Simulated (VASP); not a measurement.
# Ta3NO3 (a cell with a defect) in VASP: relaxation of cell and atoms with PBEsol

Aim: the relaxation of cell and atoms of Ta3NO3 (a cell with a defect) with PBEsol.

Everything below comes from runs of VASP 6.6.1. Logs are shortened: lines on timing, memory, paths and dates and some standing lists are left out, and cuts for length are marked.

## Step 1: Starting point

The cell holds a defect, 7 atoms: a = 4.400 Å, b = 4.400 Å, c = 4.400 Å, α = 90.00°, β = 90.00°, γ = 90.00°.

The cell was built by a generator and needn't be a form met in nature.

## Step 2: Relaxation of cell and atoms, PBEsol

INCAR

```
  PREC = Accurate
  ENCUT = 600
  EDIFF = 1E-6
  ISMEAR = 1
  SIGMA = 0.2
  LREAL = False
  LASPH = True
  NELM = 100
  ALGO = Fast
  ISIF = 3
  LWAVE = False
  LCHARG = False
  GGA = PS
  IBRION = 2
  NSW = 60
  EDIFFG = -0.02
  KPAR = 4
```

KPOINTS

```
Automatic mesh
0
Gamma
  10 10 10
```

POSCAR

```
Ta3NO3
1.0
    4.4000000000      0.0000000000      0.0000000000
    0.0000000000      4.4000000000      0.0000000000
    0.0000000000      0.0000000000      4.4000000000
Ta N O
3 1 3
Direct
    0.0000000000      0.5000000000      0.5000000000
    0.5000000000      0.0000000000      0.5000000000
    0.5000000000      0.5000000000      0.0000000000
    0.5000000000      0.5000000000      0.5000000000
    0.5000000000      0.0000000000      0.0000000000
    0.0000000000      0.5000000000      0.0000000000
    0.0000000000      0.0000000000      0.5000000000
```

Potentials or basis: VASP PAW PBE potentials, release 64 (Ta_pv, N, O).

Run with:

```console
$ cat potpaw_PBE.64/Ta_pv/POTCAR potpaw_PBE.64/N/POTCAR potpaw_PBE.64/O/POTCAR > POTCAR
$ mpirun -np 4 vasp_std > vasp.out
```

OUTCAR:

```text
PREC = Accurate
   ENCUT = 600
   EDIFF = 1E-6
   ISMEAR = 1
   LREAL = False
   LASPH = True
   NELM = 100
   ISIF = 3
   GGA = PS
   IBRION = 2
   NSW = 60
   EDIFFG = -0.02

 ion  position               nearest neighbor table
   1  0.000  0.500  0.500-   4 2.20   6 2.20   7 2.20   6 2.20   7 2.20   4 2.20   3 3.11   2 3.11
                             2 3.11   2 3.11   3 3.11   3 3.11   3 3.11   2 3.11
   2  0.500  0.000  0.500-   4 2.20   5 2.20   7 2.20   5 2.20   4 2.20   7 2.20   3 3.11   1 3.11
                             3 3.11   1 3.11   3 3.11   1 3.11   3 3.11   1 3.11
   3  0.500  0.500  0.000-   4 2.20   5 2.20   6 2.20   4 2.20   5 2.20   6 2.20   2 3.11   2 3.11
                             2 3.11   1 3.11   2 3.11   1 3.11   1 3.11   1 3.11
   4  0.500  0.500  0.500-   1 2.20   2 2.20   3 2.20   3 2.20   2 2.20   1 2.20
   5  0.500  0.000  0.000-   2 2.20   3 2.20   2 2.20   3 2.20
   6  0.000  0.500  0.000-   1 2.20   3 2.20   1 2.20   3 2.20
   7  0.000  0.000  0.500-   1 2.20   2 2.20   1 2.20   2 2.20

  LATTYP: Found a simple cubic cell.
 ALAT       =     4.4000000000

  Lattice vectors:

 A1 = (   4.4000000000,   0.0000000000,   0.0000000000)
 A2 = (   0.0000000000,   4.4000000000,   0.0000000000)
 A3 = (   0.0000000000,   0.0000000000,   4.4000000000)

Analysis of symmetry for initial positions (statically):
=====================================================================
 Subroutine PRICEL returns:
 Original cell was already a primitive cell.

 Routine SETGRP: Setting up the symmetry group for a
 simple cubic supercell.

 Subroutine GETGRP returns: Found 48 space group operations
 (whereof 48 operations were pure point group operations)
 out of a pool of 48 trial point group operations.

The static configuration has the point symmetry O_h .

Analysis of symmetry for dynamics (positions and initial velocities):
=====================================================================
 Subroutine PRICEL returns:
 Original cell was already a primitive cell.

 Routine SETGRP: Setting up the symmetry group for a
 simple cubic supercell.

 Subroutine GETGRP returns: Found 48 space group operations
 (whereof 48 operations were pure point group operations)
 out of a pool of 48 trial point group operations.

The dynamic configuration has the point symmetry O_h .

 Subroutine INISYM returns: Found 48 space group operations
 (whereof 48 operations are pure point group operations),
 and found     1 'primitive' translations

----------------------------------------------------------------------------------------

                                     Primitive cell

  volume of cell :      85.1840

  direct lattice vectors                    reciprocal lattice vectors
     4.400000000  0.000000000  0.000000000     0.227272727  0.000000000  0.000000000
     0.000000000  4.400000000  0.000000000     0.000000000  0.227272727  0.000000000
     0.000000000  0.000000000  4.400000000     0.000000000  0.000000000  0.227272727

  length of vectors
     4.400000000  4.400000000  4.400000000     0.227272727  0.227272727  0.227272727

  position of ions in fractional coordinates (direct lattice)
     0.000000000  0.500000000  0.500000000
     0.500000000  0.000000000  0.500000000
     0.500000000  0.500000000  0.000000000
     0.500000000  0.500000000  0.500000000
     0.500000000  0.000000000  0.000000000
     0.000000000  0.500000000  0.000000000
     0.000000000  0.000000000  0.500000000

  ion indices of the primitive-cell ions
   primitive index   ion index
                 1           1
                 2           2
                 3           3
                 4           4
                 5           5
                 6           6
                 7           7

----------------------------------------------------------------------------------------

 KPOINTS: Automatic mesh

Automatic generation of k-mesh.
 Grid dimensions read from file:
 generate k-points for:   10   10   10

 Generating k-lattice:

  Cartesian coordinates                     Fractional coordinates (reciprocal lattice)
     0.022727273  0.000000000  0.000000000     0.100000000  0.000000000  0.000000000
     0.000000000  0.022727273  0.000000000     0.000000000  0.100000000  0.000000000
     0.000000000  0.000000000  0.022727273     0.000000000  0.000000000  0.100000000

  Length of vectors
     0.022727273  0.022727273  0.022727273

  Shift w.r.t. Gamma in fractional coordinates (k-lattice)
     0.000000000  0.000000000  0.000000000

 Subroutine IBZKPT returns following result:
 ===========================================

 Found     56 irreducible k-points:

 Following reciprocal coordinates:
            Coordinates               Weight
  0.000000  0.000000  0.000000      1.000000
  0.100000  0.000000  0.000000      6.000000
  0.200000  0.000000  0.000000      6.000000
  0.300000  0.000000  0.000000      6.000000
  0.400000  0.000000  0.000000      6.000000
  0.500000  0.000000  0.000000      3.000000
[... 16 lines left out ...]
  0.200000  0.100000  0.100000     24.000000
  0.300000  0.100000  0.100000     24.000000
 [... further k-points ...]
   k-points           NKPTS =     56   k-points in BZ     NKDIM =     56   number of bands    NBANDS=     33
   number of dos      NEDOS =    301   number of ions     NIONS =      7
   total plane-waves  NPLWV =  46656
   dimension x,y,z NGX =    36 NGY =   36 NGZ =   36
   dimension x,y,z NGXF=    72 NGYF=   72 NGZF=   72
   ions per type =               3   1   3
   NGX,Y,Z   is equivalent  to a cutoff of  13.60, 13.60, 13.60 a.u.
   NGXF,Y,Z  is equivalent  to a cutoff of  27.20, 27.20, 27.20 a.u.
 SYSTEM =  unknown system
   PREC   = accura    normal or accurate (medium, high low for compatibility)
   ISTART =      0    job   : 0-new  1-cont  2-samecut
   ICHARG =      2    charge: 1-file 2-atom 10-const
   ISPIN  =      1    spin polarized calculation?
   LNONCOLLINEAR =      F non collinear calculations
   LSORBIT =      F    spin-orbit coupling
   LASPH  =      T    aspherical Exc in radial PAW
   ENCUT  =  600.0 eV  44.10 Ry    6.64 a.u.   8.79  8.79  8.79*2*pi/ulx,y,z
   NELM   =    100;   NELMIN=  2; NELMDL= -5     # of ELM steps
   EDIFF  = 0.1E-05   stopping-criterion for ELM
   LREAL  =      F    real-space projection
   EDIFFG = -.2E-01   stopping-criterion for IOM
   NSW    =     60    number of steps for IOM
   IBRION =      2    ionic relax: 0-MD 1-quasi-New 2-CG
   NFREE  =      1    steps in history (QN), initial steepest desc. (CG)
   ISIF   =      3    stress and relaxation
   ISYM   =      2    0-nonsym 1-usesym 2-fastsym
   POTIM  = 0.5000    time-step for ionic-motion
   TEBEG  =    0.0;   TEEND  =   0.0 temperature during run
   PSTRESS=    0.0 pullay stress
   NELECT =      56.0000    total number of electrons
   NUPDOWN=      -1.0000    fix difference up-down
   EMIN   =  10.00;   EMAX   =-10.00  energy-range for DOS
   EFERMI =   0.00;   METHOD = LEGACY
   ISMEAR =     1;   SIGMA  =   0.20  broadening in eV -4-tet -1-fermi 0-gaus
   EFERMI_NEDOS =   21; number of points for ismear=-14 and -15
   IALGO  =     68    algorithm
   IMIX   =      4    mixing-type and parameters
     AMIX     =   0.40;   BMIX     =  1.00
     AMIX_MAG =   1.60;   BMIX_MAG =  1.00
  volume/ion in A,a.u.               =      12.17        82.12
  Fermi-wavevector in a.u.,A,eV,Ry     =   1.423480  2.689988 27.569438  2.026296
  Thomas-Fermi vector in A             =   2.544073
   LORBIT       =      0    0 simple, 1 ext, 2 COOP (PROOUT), +10 PAW based schemes
   GGA     = PS    functional components
   LHFCALC =     F    Hartree Fock is set to
   AEXX    =    0.0000 exact exchange contribution
   IVDW    =     0    specifies the selected vdW correction
   LEPSILON=     F    determine dielectric tensor
   LRPA    =     F    only Hartree local field effects (RPA)
 conjugate gradient relaxation of ions
 non-spin polarized calculation
 RMM-DIIS sequential band-by-band and
 Methfessel and Paxton  Order N= 1 SIGMA  =   0.20
  energy-cutoff  :      600.00
  volume of cell :       85.18
 maximum number of plane-waves:      2897
 NGX is ok and might be reduce to    36
   NGX = 17   NGY = 17   NGZ = 17

--------------------------------------- Ionic step        1  -------------------------------------------

 number of electron      55.9999988 magnetization

 Free energy of the ion-electron system (eV)
  ---------------------------------------------------
  ext. energy  EPLUGINS =         0.00000000
  ---------------------------------------------------
  free energy    TOTEN  =       -73.68694674 eV

  energy without entropy =      -73.68768927  energy(sigma->0) =      -73.68719425

------------------------ aborting loop because EDIFF is reached ----------------------------------------

  FORCE on cell =-STRESS in cart. coord.  units (eV):
  Direction    XX          YY          ZZ          XY          YZ          ZX
  --------------------------------------------------------------------------------------
  -------------------------------------------------------------------------------------
  Total      -11.9718737    -11.9718737    -11.9718737      0.0000000      0.0000000     -0.0000000
  in kB     -225.1721532   -225.1721532   -225.1721532      0.0000000      0.0000000     -0.0000000
  external PRESSURE =    -225.1721532 kB  Pullay stress =       0.0000000 kB
[... 26 lines left out ...]
  energy  without entropy=      -73.6876892686  energy(sigma->0) =      -73.68719425

--------------------------------------- Ionic step        2  -------------------------------------------

 number of electron      55.9999991 magnetization

 E-fermi :  10.0146     XC(G=0): -13.6212

 val. band max:        9.9744756153   @ k =   0.2000   0.2000   0.1000
 cond. band min:      10.0242284084   @ k =   0.1000   0.1000   0.1000
 fundamental gap:      0.0497527931
 Fermi energy:        10.0145907080

 k-point     1 :       0.0000    0.0000    0.0000
  band No.  band energies     occupation
      1     -26.9779      2.00000
      2     -26.9779      2.00000
      3     -26.9779      2.00000
      4     -26.2276      2.00000
      5     -26.2276      2.00000
      6     -26.2276      2.00000
[... 975 lines left out ...]
  energy  without entropy=      -74.2513432378  energy(sigma->0) =      -74.25174250

--------------------------------------- Ionic step        5  -------------------------------------------

 number of electron      56.0000018 magnetization

 Free energy of the ion-electron system (eV)
  ---------------------------------------------------
  ext. energy  EPLUGINS =         0.00000000
  ---------------------------------------------------
  free energy    TOTEN  =       -74.25197477 eV

  energy without entropy =      -74.25135746  energy(sigma->0) =      -74.25176900

 E-fermi :   8.0291     XC(G=0): -12.6901

 val. band max:        8.0286843089   @ k =   0.2000   0.2000   0.1000
 cond. band min:       8.0381241658   @ k =   0.4000   0.2000   0.2000
 fundamental gap:      0.0094398569
 Fermi energy:         8.0291307905

 k-point     1 :       0.0000    0.0000    0.0000
  band No.  band energies     occupation
      1     -28.6860      2.00000
      2     -28.6860      2.00000
      3     -28.6860      2.00000
      4     -28.2938      2.00000
      5     -28.2938      2.00000
      6     -28.2938      2.00000
[... 889 lines left out ...]
  FREE ENERGIE OF THE ION-ELECTRON SYSTEM (eV)
  ---------------------------------------------------
  free  energy   TOTEN  =       -74.2519747652 eV

  energy  without entropy=      -74.2513574649  energy(sigma->0) =      -74.25176900

 reached required accuracy - stopping structural energy minimisation
```

Wall time 2.4 min (4 MPI ranks of Intel Xeon Platinum 8488C (Sapphire Rapids), shared host); peak memory 0.33 GiB.

Results:

```yaml
Free_energy: -74.2520 eV
Relaxed_volume: 11.10 Å³/atom
Relaxed_cell: a = 4.268 Å, b = 4.268 Å, c = 4.268 Å, α = 90.00°, β = 90.00°, γ = 90.00°
Space_group_after_relaxing_to_0.05_Å: Pm-3m (No. 221)
Energy_gained_by_relaxing: 80.7 meV/atom
Ionic_steps: 5
Pressure_after_relaxing: 0.2 GPa
Band_gap_on_the_k_mesh: none (metal or under the smearing width)
```

Step by step:
```csv
step,energy change (eV),largest force (eV/Å),pressure (GPa),volume (Å³)
1,0.0000,0.0000,-22.52,85.18
2,1.8323,0.0000,74.61,65.79
3,-0.5633,0.0000,-1.47,78.17
4,-0.5650,0.0000,-0.31,77.87
5,-0.5650,0.0000,0.25,77.73
```

Final structure:
```
CELL_PARAMETERS angstrom
4.26774 0.00000 0.00000
0.00000 4.26774 0.00000
0.00000 0.00000 4.26774
ATOMIC_POSITIONS crystal
Ta 0.00000 0.50000 0.50000
Ta 0.50000 0.00000 0.50000
Ta 0.50000 0.50000 0.00000
N 0.50000 0.50000 0.50000
O 0.50000 0.00000 0.00000
O 0.00000 0.50000 0.00000
O 0.00000 0.00000 0.50000
```

Caveat: the PAW data sets were made with another functional, which shifts forces and pressure a little. Spin-orbit coupling is left out, which matters for the levels of Ta.
